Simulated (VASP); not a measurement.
```
CELL_PARAMETERS angstrom
     -1.63324     1.63324     1.63324
      1.63324    -1.63324     1.63324
      1.63324     1.63324    -1.63324
ATOMIC_POSITIONS crystal
  Nb 0.00000 0.00000 0.00000
```

All values below come from PBEsol GGA, VASP's PBE PAW potentials (set 64) (plane waves; VASP). Settings: 480 eV cut-off, 18×18×18 Γ-centred mesh, first-order Methfessel-Paxton smearing of 0.10 eV, potentials Nb_sv.

Each row applies one change to this cell, which was relaxed at other settings and keeps the small stress of the first row; at a fixed cut-off the stress holds a Pulay part, so it need not integrate to ΔE exactly. Stress is in GPa, positive when the cell is compressed.

| change | ΔE (meV/atom) | σxx | σyy | σzz | largest shear component, with its sign (GPa) | largest force (eV/Å) |
|---|---|---|---|---|---|---|
| none | 0.0 | 0.46 | 0.46 | 0.46 | 0.00 | 0.000 |
| uniaxial strain of +0.5 % along z | 0.0 | -0.22 | -0.22 | -0.92 | 0.00 | 0.000 |
| uniaxial strain of -0.5 % along z | 0.8 | 1.14 | 1.14 | 1.87 | 0.00 | 0.000 |
| uniaxial strain of +1.0 % along z | 0.8 | -0.89 | -0.89 | -2.21 | 0.00 | 0.000 |
| uniaxial strain of -1.0 % along z | 2.5 | 1.85 | 1.85 | 3.28 | 0.00 | 0.000 |
| uniaxial strain of +1.5 % along z | 2.2 | -1.56 | -1.56 | -3.41 | 0.00 | 0.000 |
| uniaxial strain of -1.5 % along z | 4.9 | 2.61 | 2.61 | 4.64 | 0.00 | 0.000 |
| uniaxial strain of +2.0 % along z | 4.2 | -2.22 | -2.22 | -4.53 | 0.00 | 0.000 |
| uniaxial strain of -2.0 % along z | 8.1 | 3.42 | 3.42 | 5.95 | 0.00 | 0.000 |
| uniaxial strain of +2.5 % along z | 6.8 | -2.89 | -2.89 | -5.62 | 0.00 | 0.000 |
| uniaxial strain of -2.5 % along z | 11.9 | 4.31 | 4.31 | 7.22 | 0.00 | 0.000 |
| uniaxial strain of +3.0 % along z | 10.0 | -3.53 | -3.53 | -6.71 | 0.00 | 0.000 |
| uniaxial strain of -3.0 % along z | 16.3 | 5.24 | 5.24 | 8.44 | 0.00 | 0.000 |

Failed runs are left out, and for metals the shear rows, which the mesh's noise covers.

The compound is Nb in the bcc structure.
